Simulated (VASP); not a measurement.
Data:

```
CELL_PARAMETERS angstrom
      4.74132     0.00000     0.00000
      0.00000     6.70524     0.00000
      0.00000     0.00000    24.72182
ATOMIC_POSITIONS crystal
  K  0.00000 0.00000 0.35616
  K  0.50000 0.50000 0.45205
  K  0.00000 0.00000 0.54795
  K  0.50000 0.50000 0.64384
  Br 0.50000 0.00000 0.45205
  Br 0.00000 0.50000 0.35616
  Br 0.50000 0.00000 0.64384
  Br 0.00000 0.50000 0.54795
```

Method: PBE GGA, VASP's PBE PAW potentials (set 64) (plane waves; VASP). Run with PREC = Normal, EDIFF = 1E-5, 400 eV cut-off, 4×3×1 Γ-centred mesh, Gaussian smearing of 0.050 eV, potentials K_sv Br.

### Question
The ions are relaxed. What does this cell relax into?

### Answer

```
CELL_PARAMETERS angstrom
      4.74132     0.00000     0.00000
      0.00000     6.70524     0.00000
      0.00000     0.00000    24.72182
ATOMIC_POSITIONS crystal
  K  0.00000 0.00000 0.36272
  K  0.50000 0.50000 0.44752
  K  0.00000 0.00000 0.55248
  K  0.50000 0.50000 0.63728
  Br 0.50000 0.00000 0.45139
  Br 0.00000 0.50000 0.35691
  Br 0.50000 0.00000 0.64309
  Br 0.00000 0.50000 0.54861
```

### Question
How much energy does the relaxation gain?

### Answer
The energy (σ→0) changes by -7.0 meV/atom, in 8 ionic steps.

```csv
step,E(σ→0) (eV),max force (eV/Å),pressure (GPa),volume (Å³)
1,-23.9928,0.208,-0.21,785.95
2,-24.0014,0.191,-0.21,785.95
3,-24.0222,0.137,-0.19,785.95
4,-24.0397,0.064,-0.12,785.95
5,-24.0419,0.055,-0.12,785.95
6,-24.0448,0.041,-0.09,785.95
7,-24.0462,0.032,-0.09,785.95
8,-24.0487,0.010,-0.08,785.95
```

The cell is a thin slab with vacuum, built from KBr (rock salt): (110) face.
